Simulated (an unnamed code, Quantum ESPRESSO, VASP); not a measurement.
# One structure in several programs: ZnPdF₆ (P1, 8 atoms in the cell)

Self-consistent single point.

```xyz
8
Lattice="2.4685 1.4252 4.5556 -2.4685 1.4252 4.5556 0.0000 -2.8504 4.5556" Properties=species:S:1:pos:R:3 pbc="T T T"
Zn     0.0843    -0.0273     6.7308
Pd     0.0193    -0.0365    -0.0259
F     -1.6547    -0.0991     7.9765
F      1.7300     0.0283     5.6958
F      0.8444    -1.4424     7.9716
F     -0.9554     1.5141     5.6889
F      0.5844     1.4452     8.0163
F     -0.6523    -1.3822     5.7800
```

Shared settings, as the unnamed code writes them: kpoints.mp_grid.grid = 4 4 4; scf.occupations.method = fermi_dirac; scf.occupations.width = 0.0007 Ry. Potentials and cutoffs stand in the table.

```json
[
 {"code": "VASP", "model": "PBEsol+U, VASP's PBE PAW potentials (set 64)", "pressure (GPa)": "-14.91", "largest force (eV/Å)": "3.785", "gap on the mesh (eV)": "1.491", "cutoff": "400 eV"},
 {"code": "Quantum ESPRESSO", "model": "PBEsol+U, PseudoDojo standard norm-conserving (PBESOL) pseudopotentials", "pressure (GPa)": "1.46", "largest force (eV/Å)": "3.732", "gap on the mesh (eV)": "1.473", "cutoff": "85 Ry"},
 {"code": "unnamed code", "model": "PBEsol+U, PAW files made with PBE", "pressure (GPa)": "1.16", "largest force (eV/Å)": "3.702", "gap on the mesh (eV)": "1.514", "cutoff": "default"}
]
```

Size of the force on each atom (eV/Å): Sizes of forces hide their directions.

```json
[
 {"code": "VASP", "Zn1": "0.792", "Pd2": "3.785", "F3": "0.373", "F4": "0.570", "F5": "0.909", "F6": "1.278", "F7": "2.272", "F8": "1.811"},
 {"code": "Quantum ESPRESSO", "Zn1": "1.507", "Pd2": "3.732", "F3": "0.371", "F4": "0.674", "F5": "1.118", "F6": "0.929", "F7": "1.864", "F8": "2.988"},
 {"code": "unnamed code", "Zn1": "1.546", "Pd2": "3.702", "F3": "0.404", "F4": "0.728", "F5": "1.157", "F6": "0.896", "F7": "1.794", "F8": "3.070"}
]
```

Hubbard term: U of 8 eV on Zn 3d, with atomic projectors in Quantum ESPRESSO, orthogonalised atomic ones in the unnamed code and VASP's own PAW projectors in VASP.

Gaps are read on the mesh.

On the unnamed code's run: spin polarisation is off. The U value is a test value, and it acts on zinc's full 3d shell.

The spread over the programs that give each value: pressure within 16.37 GPa; largest force within 0.083 eV/Å; gap on the mesh within 0.041 eV.

The unnamed code's pressure is given at a fixed set of plane waves, as the other plane-wave codes print theirs; with its correction for the finite basis it is 1.71 GPa (the shift of 0.55 GPa shows how far the cutoff is from converged). The same U acts on different projectors in each program, which moves gaps, moments and pressures. In the pressure, VASP (by 16.07) lies more than 1 GPa from the median of the plane-wave programs.

VASP's run is marked for a possible Pulay error in its stress at this cutoff; no cutoff test was made.

The starting cell comes from a database of computed structures (which also holds hypothetical and non-ambient phases and stackings), without a prior relaxation at this level. Its atoms were displaced at random from the sites of space group no. 148.

Left out of this page: GPAW and SIESTA (not drawn, or without a comparable value).

Keys are those of the unnamed code.
